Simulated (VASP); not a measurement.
Consider the following.

```yaml
crystal:
  lattice:
    - [1.78587, -3.09322, 0.00000]
    - [1.78587, 3.09322, 0.00000]
    - [0.00000, 0.00000, 5.30428]
  atoms:
    - { symbol: Mn, position: [0.00000, 0.00000, 0.50000], spin: 2.4 }
    - { symbol: Mn, position: [0.00000, 0.00000, 0.00000], spin: 2.4 }
    - { symbol: As, position: [0.33333, 0.66667, 0.25000], spin: -0.1 }
    - { symbol: As, position: [0.66667, 0.33333, 0.75000], spin: -0.1 }
```

Method: PBEsol GGA, VASP's PBE PAW potentials (set 64) (plane waves; VASP 6.6.1). Run with 480 eV cut-off, 18×18×8 Γ-centred mesh, first-order Methfessel-Paxton smearing of 0.10 eV, potentials Mn_pv As.

Each row applies one change to this cell, which was relaxed at other settings and keeps the small stress of the first row; at a fixed cut-off the stress holds a Pulay part, so it need not integrate to ΔE exactly. Stress is in GPa, positive when the cell is compressed.

```csv
change,ΔE (meV/atom),σxx,σyy,σzz,"largest shear component, with its sign (GPa)",largest force (eV/Å),moment (μB)
none,0.0,0.67,0.67,1.18,0.00,0.000,4.79
biaxial strain of +0.5 % in the xy plane,-0.3,-0.39,-0.39,0.57,0.00,0.000,4.90
biaxial strain of -0.5 % in the xy plane,1.2,1.79,1.79,1.95,0.00,0.000,4.68
biaxial strain of +1.0 % in the xy plane,0.4,-1.39,-1.39,0.05,0.00,0.000,5.00
biaxial strain of -1.0 % in the xy plane,3.5,2.95,2.95,2.78,0.00,0.000,4.58
biaxial strain of +1.5 % in the xy plane,2.0,-2.39,-2.39,-0.48,0.00,0.000,5.10
biaxial strain of -1.5 % in the xy plane,6.9,4.14,4.14,3.64,0.00,0.000,4.46
biaxial strain of +2.0 % in the xy plane,(withheld),(withheld),(withheld),(withheld),(withheld),(withheld),(withheld)
biaxial strain of -2.0 % in the xy plane,(withheld),(withheld),(withheld),(withheld),(withheld),(withheld),(withheld)
biaxial strain of +2.5 % in the xy plane,8.0,-4.41,-4.41,-1.69,0.00,0.000,5.25
biaxial strain of -2.5 % in the xy plane,17.0,6.86,6.86,5.63,0.00,0.000,4.24
biaxial strain of +3.0 % in the xy plane,12.4,-5.30,-5.30,-2.25,0.00,0.000,5.33
biaxial strain of -3.0 % in the xy plane,23.9,8.31,8.31,6.77,0.00,0.000,4.13
```

Q: What belongs in the gaps?

A: 
- biaxial strain of +2.0 % in the xy plane, ΔE (meV/atom): 4.5
- biaxial strain of +2.0 % in the xy plane, σxx: -3.42
- biaxial strain of +2.0 % in the xy plane, σyy: -3.42
- biaxial strain of +2.0 % in the xy plane, σzz: -1.07
- biaxial strain of +2.0 % in the xy plane, largest shear component, with its sign (GPa): 0.00
- biaxial strain of +2.0 % in the xy plane, largest force (eV/Å): 0.000
- biaxial strain of +2.0 % in the xy plane, moment (μB): 5.18
- biaxial strain of -2.0 % in the xy plane, ΔE (meV/atom): 11.3
- biaxial strain of -2.0 % in the xy plane, σxx: 5.44
- biaxial strain of -2.0 % in the xy plane, σyy: 5.44
- biaxial strain of -2.0 % in the xy plane, σzz: 4.59
- biaxial strain of -2.0 % in the xy plane, largest shear component, with its sign (GPa): 0.00
- biaxial strain of -2.0 % in the xy plane, largest force (eV/Å): 0.000
- biaxial strain of -2.0 % in the xy plane, moment (μB): 4.35

Failed runs are left out, and for metals the shear rows, which the mesh's noise covers.

The compound is MnAs in the NiAs type structure. The spin order is the one that the start imposed; others were not tried in this run.
